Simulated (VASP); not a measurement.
These are PBE GGA, VASP's PBE PAW potentials (set 64) (plane waves; VASP) values and carry that method's errors.

VASP input:

INCAR:
```
ALGO=Normal
EDIFF=1E-6
ENCUT=400
GGA=PE
ISIF=2
ISMEAR=0
ISYM=-1
LASPH=.TRUE.
LCHARG=.FALSE.
LMAXMIX=4
LREAL=.FALSE.
LWAVE=.FALSE.
NELM=100
PREC=Accurate
SIGMA=0.05
SYSTEM=SrTe
```

POSCAR:
```
SrTe
1
    0.0000000000     3.3966000000     3.3966000000
    3.3966000000     0.0000000000     3.3966000000
    3.3966000000     3.3966000000     0.0000000000
Sr Te
1 1
Direct
  0.0000000000   0.0000000000   0.0000000000
  0.5000000000   0.5000000000   0.5000000000
```

KPOINTS:
```
K-points
0
G
  6 6 6
```

POTCAR, in this order: Sr_sv Te (PBE.64 set). Program: vasp_std.

Output

File OSZICAR:
```
       N       E                     dE             d eps       ncg     rms          rms(c)
DAV:   1     0.616379865177E+02    0.61638E+02   -0.59873E+03  5184   0.930E+02
DAV:   2    -0.440231204651E+01   -0.66040E+02   -0.62135E+02  6288   0.184E+02
DAV:   3    -0.818674655187E+01   -0.37844E+01   -0.37633E+01  7276   0.405E+01
DAV:   4    -0.836408679920E+01   -0.17734E+00   -0.17720E+00  8024   0.826E+00
DAV:   5    -0.836659232188E+01   -0.25055E-02   -0.25053E-02  7060   0.102E+00    0.136E+01
DAV:   6    -0.825472042003E+01    0.11187E+00   -0.22659E-01  6540   0.264E+00    0.825E+00
DAV:   7    -0.825964084854E+01   -0.49204E-02   -0.24944E-01  7508   0.310E+00    0.103E+00
DAV:   8    -0.825891609408E+01    0.72475E-03   -0.28281E-02  6468   0.812E-01    0.261E-01
DAV:   9    -0.825921510261E+01   -0.29901E-03   -0.10056E-03  6816   0.235E-01    0.848E-02
DAV:  10    -0.825944728441E+01   -0.23218E-03   -0.18352E-04  6488   0.961E-02    0.215E-02
DAV:  11    -0.825948034744E+01   -0.33063E-04   -0.34665E-05  6616   0.391E-02    0.240E-02
DAV:  12    -0.825948151306E+01   -0.11656E-05   -0.24370E-06  7040   0.938E-03    0.514E-03
DAV:  13    -0.825948154742E+01   -0.34358E-07   -0.51025E-07  4888   0.402E-03
   1 F= -.82594815E+01 E0= -.82594815E+01  d E =-.467105E-19
```

OUTCAR:
```
------------------------ aborting loop because EDIFF is reached ----------------------------------------
  FORCE on cell =-STRESS in cart. coord.  units (eV):
  Direction    XX          YY          ZZ          XY          YZ          ZX
  --------------------------------------------------------------------------------------
  Total       -0.4601523     -0.4601563     -0.4601582     -0.0000010      0.0000001      0.0000012
  in kB       -9.4069535     -9.4070345     -9.4070742     -0.0000215      0.0000026      0.0000240
  external PRESSURE =      -9.4070208 kB  Pullay stress =       0.0000000 kB
  volume of cell :       78.37
      direct lattice vectors                 reciprocal lattice vectors
     0.000000000  3.396600000  3.396600000    -0.147206030  0.147206030  0.147206030
     3.396600000  0.000000000  3.396600000     0.147206030 -0.147206030  0.147206030
     3.396600000  3.396600000  0.000000000     0.147206030  0.147206030 -0.147206030
 POSITION                                       TOTAL-FORCE (eV/Angst)
 -----------------------------------------------------------------------------------
      0.00000      0.00000      0.00000         0.000000      0.000000      0.000000
      3.39660      3.39660      3.39660        -0.000000     -0.000000     -0.000000
 -----------------------------------------------------------------------------------
    total drift:                                0.000001     -0.000000     -0.000000
  FREE ENERGIE OF THE ION-ELECTRON SYSTEM (eV)
  ---------------------------------------------------
  free  energy   TOTEN  =        -8.2594815474 eV

  energy  without entropy=       -8.2594815474  energy(sigma->0) =       -8.25948155
```
(Selected blocks of OUTCAR.)

The compound is SrTe in the rock salt structure. The cell was not relaxed at this level. The run is one of a series of settings (ISYM = -1 against the base run), some of them coarse on purpose.
